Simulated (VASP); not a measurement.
Data:

```xyz
2
Lattice="1.3725 -2.3772 0.0000 1.3725 2.3772 0.0000 0.0000 0.0000 4.3974" Properties=species:S:1:pos:R:3 pbc="T T T"
Tc     1.3725     0.7924     1.0994
Tc     1.3725    -0.7924     3.2981
```

Calculation: PBE GGA, VASP's PBE PAW potentials (set 64) (plane waves; VASP). Settings: 480 eV cut-off, 18×18×10 Γ-centred mesh, first-order Methfessel-Paxton smearing of 0.10 eV, potentials Tc_pv.

Each row applies one change to this cell, which was relaxed at other settings and keeps the small stress of the first row; at a fixed cut-off the stress holds a Pulay part, so it need not integrate to ΔE exactly. Stress is in GPa, positive when the cell is compressed.

| change | ΔE (meV/atom) | σxx | σyy | σzz | largest shear component, with its sign (GPa) | largest force (eV/Å) |
|---|---|---|---|---|---|---|
| none | 0.0 | 0.99 | 0.99 | 0.45 | 0.00 | 0.000 |
| uniaxial strain of +0.5 % along z | 0.2 | 0.07 | 0.07 | -2.23 | 0.00 | 0.000 |
| uniaxial strain of -0.5 % along z | 1.0 | 1.98 | 1.98 | 3.17 | 0.00 | 0.000 |
| uniaxial strain of +1.0 % along z | 1.5 | -0.79 | -0.79 | -4.89 | 0.00 | 0.000 |
| uniaxial strain of -1.0 % along z | 3.2 | 3.02 | 3.02 | 6.00 | 0.00 | 0.000 |
| uniaxial strain of +1.5 % along z | 4.1 | -1.61 | -1.61 | -7.42 | 0.00 | 0.000 |
| uniaxial strain of -1.5 % along z | 6.7 | 4.04 | 4.04 | 9.05 | 0.00 | 0.000 |
| uniaxial strain of +2.0 % along z | 7.7 | -2.45 | -2.45 | -9.77 | 0.00 | 0.000 |
| uniaxial strain of -2.0 % along z | 11.7 | 5.04 | 5.04 | 12.34 | 0.00 | 0.000 |
| uniaxial strain of +2.5 % along z | 12.4 | -3.29 | -3.29 | -11.98 | 0.00 | 0.000 |
| uniaxial strain of -2.5 % along z | 18.3 | 6.07 | 6.07 | 15.79 | 0.00 | 0.000 |
| uniaxial strain of +3.0 % along z | 18.0 | -4.06 | -4.06 | -14.20 | 0.00 | 0.000 |
| uniaxial strain of -3.0 % along z | 26.5 | 7.18 | 7.18 | 19.30 | 0.00 | 0.000 |

Failed runs are left out, and for metals the shear rows, which the mesh's noise covers.

The compound is Tc in the hcp structure.
